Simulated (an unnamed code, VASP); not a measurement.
# Cross-check of CdS between VASP and the unnamed code

Wanted: the spread between two codes on one cell, functional and k mesh. The cell is generated by rule, not measured, and may not be a known phase. The structure shown is the end of the unnamed-code relaxation below.

Main program and level: unnamed code; plane waves, with VASP 6.6.1 beside it; LDA.

### Step 1. Set-up

The structure is tetragonal, space group I-4m2 (No. 119). The conventional cell has a = 4.059 Å, b = 4.059 Å, c = 5.778 Å, α = 90.00°, β = 90.00°, γ = 90.00°. Nearest to Cd lie 4 S at 2.49 Å. Nearest to S lie 4 Cd at 2.49 Å. Farther neighbours and most contacts between anions are not listed.

### Step 2. The unnamed code: relaxation, LDA

The unnamed code runs on its default PAW (the set named soft_2) files.

This run makes the geometry at which the two programs are then compared.

input.yaml reads:

```yaml
crystal:
  lattice:
    - [4.059, 0.0, 0.0]
    - [0.0, 4.059, 0.0]
    - [0.0, 0.0, 6.0797950052]
  atoms:
    - { symbol: Cd, position: [0.0, 0.0, 0.0] }
    - { symbol: S, position: [0.5, 0.0, 0.25] }
    - { symbol: Cd, position: [0.5, 0.5, 0.5] }
    - { symbol: S, position: [0.0, 0.5, 0.75] }
kpoints:
  mp_grid: { grid: [6, 6, 4] }
scf:
  occupations: { method: fixed }
  max_iter: 120
hamiltonian:
  xc: lda
output: {}
relax:
  f_tol: 0.01
  max_steps: 40
  cell: { fix: [a, b, angles] }
```

Run with:

```console
$ dft run input.yaml --threads 4 --pin off --max-ram 10240MiB --backend cpu --events-out ev --progress --plain --runs-dir out
```

Numbers of over 12 decimals in the logs are rounded to 6 here.

The program printed:

```text
Engine: dft, aarch64-unknown-linux-gnu
Pseudopotentials: kind: paw
Pseudopotential: Cd, paw, valence charge 20, recommended cutoff 420 eV (normal), Cd.paw
Pseudopotential: S, paw, valence charge 6, recommended cutoff 420 eV (normal), S.paw
Functional definition: SPW92
  exchange = slater_x
  correlation = pw_c
Crystal: 4 atoms, lattice volume = 100.168 Å³
Basis set: ecut = 420 eV, 1957 PW (Γ)
Bands: 32, of which v1, the nominal top of the filled ones, is band 26 counted from 1 (25 counted from 0)
Symmetry: 16 space group operations
Space group: I-4m2 (ITA 119), of the structure as read, at distance tolerance 4.6e-5 Å
k-points: 30 of 144 (time reversal used)
Non-local potential: Cd, projectors of the file, l = 0: 3, l = 1: 2, l = 2: 2, l = 3: 1
Non-local potential: S, projectors of the file, l = 0: 2, l = 1: 2, l = 2: 2
PAW form: soft (Blöchl's): semilocal exchange-correlation on the pseudo side does not see the compensation charge
PAW frozen core: Cd, regenerated for the run's functional, and the local potential with it (the file was generated under x = pbe(κ = 0.804, μ = 0.219515), c = pbe(β = 0.066725))
PAW frozen core: S, regenerated for the run's functional, and the local potential with it (the file was generated under x = pbe(κ = 0.804, μ = 0.219515), c = pbe(β = 0.066725))
PAW one-centre angular grid: Cd, 590 points (default); XC on 64 Gauss nodes
PAW one-centre angular grid: S, 110 points (default); XC on 64 Gauss nodes
Initial density: superposition of atomic densities (neutral atoms: chi_scale 0, normalization atom), corrected by the library's trained network
Initial wavefunctions: pseudopotential atomic-orbital guess
Functional: x = slater, c = lda
SCF iter   1: F=—  HF=-17977.245935 eV  |F-HF|=—  |Δ(HF+E_count)|=         —  Δρ=8.40e-3  dr2=7.09e-2  ethr=1.77e-3  ⟨swp⟩=4.9  Hψ=3245  notcnv=0  defer=110
preconditioner: auto → Resta (q_TF=auto, 2.446 Å⁻¹)  ε∞=4.8  [insulator: Δε(μ)=0.670 eV  Ē_g=11.413 eV  n_scr=28 (ndim 8)  ℏωp=22.3 eV  f_vac=0.132  ε∞_Penn≈4.8]
SCF iter   2: F=—  HF=-17977.227000 eV  |F-HF|=—  |Δ(HF+E_count)|=   1.89e-2  Δρ=3.42e-3  dr2=1.28e-2  ethr=1.36e-4  ⟨swp⟩=3.0  Hψ=1776  notcnv=0  defer=120
SCF iter   3: F=—  HF=-17977.223223 eV  |F-HF|=—  |Δ(HF+E_count)|=   3.78e-3  Δρ=9.60e-4  dr2=8.63e-4  ethr=2.46e-5  ⟨swp⟩=2.0  Hψ=1134  notcnv=0  defer=60
automatic band count: iteration 3 solves 30 bands in place of 32: the levels show a gap, and the empty bands left out lie too high to hold charge; the band table lists the bands solved (type scf.n_extra_bands for more)
SCF iter   4: F=—  HF=-17977.223062 eV  |F-HF|=—  |Δ(HF+E_count)|=   1.61e-4  Δρ=2.74e-4  dr2=1.00e-4  ethr=1.66e-6  ⟨swp⟩=2.2  Hψ=1453  notcnv=0  defer=60
SCF iter   5: F=—  HF=-17977.223073 eV  |F-HF|=—  |Δ(HF+E_count)|=   1.07e-5  Δρ=8.07e-5  dr2=7.63e-6  ethr=1.93e-7  ⟨swp⟩=2.6  Hψ=1422  notcnv=0
SCF iter   6: F=—  HF=-17977.223079 eV  |F-HF|=—  |Δ(HF+E_count)|=   5.98e-6  Δρ=1.20e-5  dr2=1.99e-7  ethr=1.47e-8  ⟨swp⟩=1.9  Hψ=970  notcnv=0
SCF iter   7: F=-17977.223079 eV  HF=-17977.223079 eV  |F-HF|=2.47e-9  |Δ(HF+E_count)|=   1.34e-7  Δρ=2.57e-6  dr2=6.24e-9  ethr=1.92e-10  ⟨swp⟩=4.0  Hψ=2906  notcnv=0
SCF 1 converged in 7 iterations: F = -17977.223079 eV  dr2 = 6.24e-9
  greatest PAW one-centre occupation: 1.000 electrons in one spin orbital (limit 2), on the Cd atom at site 2 (counted from 0), in its partial waves of l = 0
relax step   1: F+E_penalty+E_count = -17977.22307872 eV  Δ(F+E_penalty+E_count) = +0.000e0 eV  max|allowed force component| = 1.995e-17 eV/Å  Δτ_max = 0.0000 Å  P = -3.063 GPa  Ω = 100.168 Å³  fix = [a, b, alpha, beta, gamma]  reactions: a -2.550, b -2.550 GPa  (7 SCF iters, dr2 threshold 1.00e-7 eV, accepted)
[...]
relax step   2: F+E_penalty+E_count = -17977.28639638 eV  Δ(F+E_penalty+E_count) = -6.332e-2 eV  max|allowed force component| = 1.344e-16 eV/Å  Δτ_max = 0.0000 Å  P = -0.394 GPa  Ω = 95.934 Å³  energy of the carried Pulay correction = +4.313e-4 eV  fix = [a, b, alpha, beta, gamma]  reactions: a -0.284, b -0.284 GPa  (6 SCF iters, dr2 threshold 4.00e-7 eV, accepted)
[...]
relax step   3: F+E_penalty+E_count = -17977.28781590 eV  Δ(F+E_penalty+E_count) = -1.420e-3 eV  max|allowed force component| = 1.175e-16 eV/Å  Δτ_max = 0.0000 Å  P = +0.138 GPa  Ω = 95.190 Å³  energy of the carried Pulay correction = +5.091e-4 eV  fix = [a, b, alpha, beta, gamma]  reactions: a +0.189, b +0.189 GPa  (4 SCF iters, dr2 threshold 4.00e-7 eV, accepted)
[...]
relax step   4: F+E_penalty+E_count = -17977.28727119 eV  Δ(F+E_penalty+E_count) = +5.447e-4 eV  max|allowed force component| = 1.080e-16 eV/Å  Δτ_max = 0.0000 Å  P = +0.139 GPa  Ω = 95.190 Å³  fix = [a, b, alpha, beta, gamma]  reactions: a +0.190, b +0.190 GPa  stress off target by 3.62e-2 GPa on what of the cell is left free  SCF on the basis re-selected at this cell (its energy is not comparable with the rows above)  (6 SCF iters)
basis re-selected at this cell: Δ(F+E_penalty+E_count) = +5.447e-4 eV, ΔP = +0.000 GPa vs the last step (what re-selecting the basis moved, of the pressure what is left beyond the Pulay correction that the steps carried, after the strain that the cell walked since its last selection, with what the two solves' SCF thresholds leave and, on support functions, any second-order correction that the steps lacked; it is no measure of the basis error at this ecutwfc). The dense FFT grid was sized anew with the basis: this SCF ran on 30×30×40 points, the steps before it on 30×30×45, so part of this shift can come from that change (see relax.cell in the input reference). [rest of the remark cut]
SCF converged after 6 iterations
Free energy (F): -17977.287271 eV
Harris-Foulkes:  -17977.287271 eV  (|F-HF|=3.64e-12)
Internal energy: -17977.287271 eV  (E = F + TS)
E sigma→0 (E₀):  -17977.287271 eV
Fermi energy:    7.242334 eV
--- Per-component energies (eV) ---
  E_band       = -1002.327014
  E_kinetic    = 1225.864871
  E_local      = -7911.171659  (includes V_loc(G=0)·N_el)
  E_nonlocal   = 140.781295
  E_hartree    = 3627.242667
  E_xc         = -543.955781
  E_vxc        = -618.802886  (∫ρ·V_xc dr)
  E_paw        = -9032.411228  (= ΣΔE_a)
  E_vpaw       = -1093.484127  (= ΣTr[D̂ρ^β])
  E_aug_tail   = 0.000026  (compensation charges beyond the density's cutoff)
  E_ewald      = -5485.476994
  E_core_change = 1.839533  (= ΣΔE_core)
  E_smearing   = -0.000000  (= −TS)
  E_closure    = -0.000000  (closes the sum)
  Σ components = -17977.287271   (vs F -17977.287271, Δ=0.00e0)
--- Forces (eV/Å), atoms counted from 1 ---
  atom   1  Cd    -0.00000000    -0.00000000     0.00000000
  atom   2  S      0.00000000     0.00000000     0.00000000
  atom   3  Cd    -0.00000000    -0.00000000     0.00000000
  atom   4  S      0.00000000     0.00000000    -0.00000000
  max |Σ_I F_I| component: 1.68e-16 eV/Å
--- Stress (GPa, compression-positive) ---
        0.189725      -0.000000       0.000000
       -0.000000       0.189725       0.000000
        0.000000       0.000000       0.036197
  P = ⅓ Tr σ = 0.1385 GPa (1.385 kbar)
--- Relaxed structure (3 steps of the walk, 3 accepted, 1 SCFs on fresh bases) ---
  F+E_penalty+E_count = -17977.28727119 eV   max|allowed force component| = 1.080e-16 eV/Å   (the final SCF, on the basis selected at the relaxed cell)
  cell:  # Å, volume = 95.1897 Å³
    - [4.059, 0.0, 0]
    - [0.0, 4.059, 0]
    - [0, 0, 5.777660]
  atoms:
    - { symbol: Cd, position: [0, 0, 0] }
    - { symbol: S, position: [0.5, 0, 0.250000] }
    - { symbol: Cd, position: [0.5, 0.5, 0.500000] }
    - { symbol: S, position: [0, 0.5, 0.750000] }
```

The job ended after 7.3 s (4 threads of Arm Neoverse V1, shared host; peak memory 0.38 GiB).

In the SCF lines HF is the Harris–Foulkes energy and dr2 the Hartree energy of the density residual, in eV; the loop may stop once dr2 is under the threshold and the program's other checks hold. Hψ counts applications of the Hamiltonian.

### Step 3. VASP: single point, LDA

The same cell, functional (in two slightly different forms) and mesh now go to VASP, with its own data sets.

Lines of VASP's logs that name or quote its potential files are left out.

INCAR reads:

```
  PREC = Accurate
  ENCUT = 520
  EDIFF = 1E-7
  ISMEAR = 0
  SIGMA = 0.01
  LREAL = F
  LASPH = T
  NELM = 100
  ALGO = Normal
  ISIF = 2
  LWAVE = F
  LCHARG = T
  LELF = T
  LVHAR = T
  NBANDS = 26
```

POSCAR reads:

```
CdS
1.0
    4.0590000000      0.0000000000      0.0000000000
    0.0000000000      4.0590000000      0.0000000000
    0.0000000000      0.0000000000      5.7776603917
Cd S
2 2
Direct
    0.0000000000      0.0000000000      0.0000000000
    0.5000000000      0.5000000000      0.5000000000
    0.5000000000      0.0000000000      0.2500000000
    0.0000000000      0.5000000000      0.7500000000
```

KPOINTS reads:

```
regular mesh
0
Gamma
  6 6 4
```

PAW data sets: Cd and S (LDA family, release 64).

Run with:

```console
$ mpirun -np 1 vasp_std > vasp.out
```

The program printed:

```text
[banner, memory and clock lines left out]
POSCAR found type information on POSCAR CdS
 POSCAR found :  2 types and       4 ions
 LDA part: xc-table for (Slater(with rela. corr.)+CA(PZ))
 , standard interpolation
 POSCAR, INCAR and KPOINTS ok, starting setup
 FFT: planning ... GRIDC
 FFT: planning ... GRID_SOFT
 FFT: planning ... GRID
 WAVECAR not read
 entering main loop
N       E                     dE             d eps       ncg     rms          rms(c)
DAV:   1     0.256681162021E+03    0.25668E+03   -0.17852E+04  1576   0.128E+03
DAV:   2    -0.162998003345E+01   -0.25831E+03   -0.24857E+03  1680   0.328E+02
DAV:   3    -0.156995845972E+02   -0.14070E+02   -0.13982E+02  1866   0.785E+01
DAV:   4    -0.158395224326E+02   -0.13994E+00   -0.13983E+00  1744   0.747E+00
DAV:   5    -0.158415727073E+02   -0.20503E-02   -0.20501E-02  1882   0.895E-01    0.126E+01
DAV:   6    -0.148612133704E+02    0.98036E+00   -0.17059E+00  2080   0.148E+01    0.957E+00
DAV:   7    -0.148251783005E+02    0.36035E-01   -0.65303E-01  1634   0.448E+00    0.385E+00
DAV:   8    -0.148125826698E+02    0.12596E-01   -0.10257E-01  1650   0.318E+00    0.538E-01
DAV:   9    -0.148107340584E+02    0.18486E-02   -0.16941E-02  1768   0.170E+00    0.145E-01
DAV:  10    -0.148104898405E+02    0.24422E-03   -0.95400E-04  1736   0.352E-01    0.789E-02
DAV:  11    -0.148105002206E+02   -0.10380E-04   -0.10504E-04  1822   0.632E-02    0.880E-02
DAV:  12    -0.148105089483E+02   -0.87276E-05   -0.45162E-05  1618   0.298E-02    0.133E-01
DAV:  13    -0.148107791996E+02   -0.27025E-03   -0.51360E-04  1592   0.102E-01    0.439E-01
DAV:  14    -0.148111423593E+02   -0.36316E-03   -0.23060E-04  1650   0.674E-02    0.618E-01
DAV:  15    -0.148109484160E+02    0.19394E-03   -0.50976E-05  1598   0.324E-02    0.521E-01
DAV:  16    -0.148108565636E+02    0.91852E-04   -0.19177E-05  1630   0.189E-02    0.462E-01
DAV:  17    -0.148105992475E+02    0.25732E-03   -0.21310E-04  1582   0.633E-02    0.250E-01
DAV:  18    -0.148105137694E+02    0.85478E-04   -0.13498E-04  1638   0.521E-02    0.776E-02
DAV:  19    -0.148105046903E+02    0.90791E-05   -0.19743E-05  1716   0.210E-02    0.659E-03
DAV:  20    -0.148105045487E+02    0.14159E-06   -0.60583E-07  1702   0.422E-03    0.369E-03
DAV:  21    -0.148105045435E+02    0.52128E-08   -0.66617E-08   844   0.318E-03
   1 F= -.14810505E+02 E0= -.14810505E+02  d E =-.499793E-15
```

Hardware: 1 MPI rank of an x86-64 processor (model not recorded), shared host.

Parts of OUTCAR (step 3):

```text
 ion  position               nearest neighbor table
   1  0.000  0.000  0.000-   3 2.49   4 2.49   4 2.49   3 2.49
   2  0.500  0.500  0.500-   3 2.49   4 2.49   3 2.49   4 2.49
   3  0.500  0.000  0.250-   1 2.49   2 2.49   2 2.49   1 2.49
   4  0.000  0.500  0.750-   1 2.49   2 2.49   1 2.49   2 2.49

   2 primitive cells build up your supercell.

   2 primitive cells build up your supercell.

----------------------------------------------------------------------------------------

  volume of cell :      47.5949

  direct lattice vectors                    reciprocal lattice vectors
     2.029500000 -2.029500000 -2.888830196     0.246366100  0.000000000 -0.173080440
    -2.029500000  2.029500000 -2.888830196     0.000000000  0.246366100 -0.173080440
     2.029500000  2.029500000  2.888830196     0.246366100  0.246366100  0.000000000

 Following reciprocal coordinates:
            Coordinates               Weight
  0.000000  0.000000  0.000000      1.000000
  0.166667  0.000000  0.000000      4.000000
  0.333333  0.000000  0.000000      4.000000
  0.500000  0.000000  0.000000      2.000000
  0.166667  0.166667  0.000000      4.000000
  0.333333  0.166667  0.000000      8.000000
  0.500000  0.166667  0.000000      4.000000
  0.333333  0.333333  0.000000      4.000000
  0.500000  0.333333  0.000000      4.000000
  0.500000  0.500000  0.000000      1.000000
  0.000000  0.000000  0.250000      2.000000
  0.166667  0.000000  0.250000      8.000000
  0.333333  0.000000  0.250000      8.000000
[...]
band No.  band energies     occupation
      1     -10.6013      2.00000
      2     -10.6013      2.00000
      3      -6.2794      2.00000
      4      -6.2794      2.00000
      5      -6.2299      2.00000
      6      -6.2299      2.00000
      7      -5.9740      2.00000
      8      -5.9740      2.00000
      9      -5.8482      2.00000
     10      -5.8482      2.00000
     11      -5.5074      2.00000
     12      -5.5074      2.00000
     13      -2.7479      2.00000
     14      -2.7479      2.00000
     15      -0.2862      2.00000
     16      -0.2862      2.00000
     17       0.2372      2.00000
     18       0.2372      2.00000
     19       5.4406      0.00000
     20       5.4406      0.00000
     21       7.1584      0.00000
     22       7.1584      0.00000
     23       8.6667      0.00000
     24       8.6667      0.00000
     25       9.3594      0.00000
     26       9.3594      0.00000

 k-point    18 :       0.3333    0.3333    0.2500
  band No.  band energies     occupation
      1     -10.6183      2.00000
      2     -10.5111      2.00000
      3      -6.2390      2.00000
      4      -6.2379      2.00000
      5      -6.2085      2.00000
      6      -6.1374      2.00000
      7      -6.0674      2.00000
      8      -5.9849      2.00000
      9      -5.8655      2.00000
     10      -5.8422      2.00000
     11      -5.6719      2.00000
     12      -5.2444      2.00000
     13      -2.7372      2.00000
     14      -2.0784      2.00000
     15      -1.3300      2.00000
     16      -0.4889      2.00000
     17      -0.1116      2.00000
     18       0.0345      2.00000
     19       5.6981      0.00000
     20       5.7293      0.00000
     21       6.2889      0.00000
     22       7.0917      0.00000
     23       8.4714      0.00000
     24       9.5164      0.00000
     25      10.1624      0.00000
     26      10.4680      0.00000

 k-point    19 :       0.5000    0.3333    0.2500
  band No.  band energies     occupation
      1     -10.5257      2.00000
      2     -10.5257      2.00000
      3      -6.2299      2.00000
      4      -6.2299      2.00000
      5      -6.1339      2.00000
      6      -6.1339      2.00000
      7      -6.0340      2.00000
      8      -6.0340      2.00000
      9      -5.8365      2.00000
     10      -5.8365      2.00000
     11      -5.3747      2.00000
     12      -5.3747      2.00000
     13      -2.6282      2.00000
     14      -2.6282      2.00000
     15      -0.9370      2.00000
     16      -0.9370      2.00000
     17      -0.2367      2.00000
     18      -0.2367      2.00000
     19       5.4898      0.00000
     20       5.4898      0.00000
     21       6.6145      0.00000
     22       6.6145      0.00000
     23       9.2656      0.00000
     24       9.2656      0.00000
     25      10.4999      0.00000
     26      10.4999      0.00000

 k-point    20 :       0.5000    0.5000    0.2500
  band No.  band energies     occupation
      1     -10.4880      2.00000
      2     -10.4880      2.00000
      3      -6.2074      2.00000
      4      -6.2074      2.00000
      5      -6.1162      2.00000
      6      -6.1162      2.00000
      7      -6.0153      2.00000
      8      -6.0153      2.00000
      9      -5.8320      2.00000
     10      -5.8320      2.00000
     11      -5.2888      2.00000
     12      -5.2888      2.00000
     13      -2.7116      2.00000
     14      -2.7116      2.00000
     15      -0.8113      2.00000
     16      -0.8113      2.00000
     17      -0.7508      2.00000
     18      -0.7508      2.00000
     19       5.4807      0.00000
     20       5.4807      0.00000
     21       6.2323      0.00000
     22       6.2323      0.00000
     23      10.0613      0.00000
     24      10.0613      0.00000
     25      10.3466      0.00000
     26      10.3466      0.00000

 [... further k-points ...]

------------------------ aborting loop because EDIFF is reached ----------------------------------------

  FORCE on cell =-STRESS in cart. coord.  units (eV):
  Direction    XX          YY          ZZ          XY          YZ          ZX
  --------------------------------------------------------------------------------------
  augment    31.31755    31.31755    31.35082    -0.00000     0.00000    -0.00000
  -------------------------------------------------------------------------------------
  Total        0.4428623      0.4428623      0.3549048      0.0000000      0.0000000      0.0000000
  in kB        7.4539956      7.4539956      5.9735476      0.0000000      0.0000000      0.0000000
  external PRESSURE =       6.9605129 kB  Pullay stress =       0.0000000 kB

 VOLUME and BASIS-vectors are now :
 -----------------------------------------------------------------------------
  energy-cutoff  :      520.00
  volume of cell :       95.19
      direct lattice vectors                 reciprocal lattice vectors
     4.059000000  0.000000000  0.000000000     0.246366100  0.000000000  0.000000000
     0.000000000  4.059000000  0.000000000     0.000000000  0.246366100  0.000000000
     0.000000000  0.000000000  5.777660392     0.000000000  0.000000000  0.173080440

 POSITION                                       TOTAL-FORCE (eV/Angst)
 -----------------------------------------------------------------------------------
      0.00000      0.00000      0.00000        -0.000000      0.000000      0.000000
      2.02950      2.02950      2.88883         0.000000      0.000000      0.000000
      2.02950      0.00000      1.44442        -0.000000     -0.000000      0.000000
      0.00000      2.02950      4.33325        -0.000000     -0.000000     -0.000000
 -----------------------------------------------------------------------------------
    total drift:                                0.000000      0.000000      0.000000

  FREE ENERGIE OF THE ION-ELECTRON SYSTEM (eV)
  ---------------------------------------------------
  free  energy   TOTEN  =       -14.8105045435 eV

  energy  without entropy=      -14.8105045435  energy(sigma->0) =      -14.81050454

[... 4 further parts left out ...]
```

The run ends at a pressure of 0.70 GPa.

### Step 4. Side by side

Known differences besides the potentials themselves: the two LDA forms differ slightly; fixed occupations in the unnamed code, narrow Gaussian smearing in VASP; the data sets hold 52 valence electrons in the unnamed code (on its default PAW (the set named soft_2) files) and 36 in VASP; the cutoff is 420 eV in the unnamed code and 520 eV in VASP; VASP's log shows a relativistic correction to its local exchange, the unnamed code's none; the unnamed code's pressure holds a Pulay correction, VASP's none. Total energies have different zeros and are not compared.

The two programs side by side:

```csv
quantity,unnamed code,VASP,difference
pressure (GPa),0.14,0.70,-0.56
gap on the k mesh (eV),0.943,0.974,-0.031
```

A gap on the mesh is an upper bound, since the band edges may lie between its points.

### Step 5. What came out

```json
{
 "difference in gap on the k mesh (single point, LDA)": "-0.031 eV",
 "difference in pressure (single point, LDA)": "-0.56 GPa"
}
```

**Reading.** The difference in pressure is -0.56 GPa (single point, LDA), within the 1 GPa picked in this series as the mark of a large difference. The data sets hold unlike numbers of valence electrons (52 in the unnamed code and 36 in VASP), so part of the differences may come from the potentials. 1 further pair of this series is not shown here. How closely two codes agree says nothing of how well the functional describes the real material.

[Lines on the potential files, build, host, timing and source positions are cut from VASP's logs without a mark.]

[Logs are printed without paths, hosts, clocks, repeated set-up lines and the standing remarks that a program may print on its own settings, such as how far it seeks lower states.]

[Hosts, paths, dates, database ids (printed as entryN), source tags and the programs' standing remarks are cut or masked in the printed files.]

[VASP runs that did not converge can be left out without a line of their own.]
